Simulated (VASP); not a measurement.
Finite-displacement phonons of W (bcc) against the size of the supercell. All values below come from PBE GGA, VASP's PBE PAW potentials (set 64) (plane waves; VASP 6.6.1).

Negative values stand for imaginary modes; in small cells they may come from force constants cut short. The supercells are multiples of the one-atom primitive cell. At 1×1×1, displacing the only atom shifts the whole crystal, so no forces arise and every frequency is zero; that row says nothing about the real phonons of W.

```json
[
 {"supercell": "1×1×1", "highest frequency on the path (cm⁻¹)": "0", "lowest frequency (cm⁻¹)": "0"},
 {"supercell": "2×2×2", "highest frequency on the path (cm⁻¹)": "219", "lowest frequency (cm⁻¹)": "0"},
 {"supercell": "3×3×3", "highest frequency on the path (cm⁻¹)": "…", "lowest frequency (cm⁻¹)": "…"}
]
```

### Question
Some entries are withheld; supply them.

### Answer

- 3×3×3, highest frequency on the path (cm⁻¹): 213
- 3×3×3, lowest frequency (cm⁻¹): 0

Runs of the series that failed, ran out of time, didn't relax or are held back are left out.

The compound is W in the bcc structure.
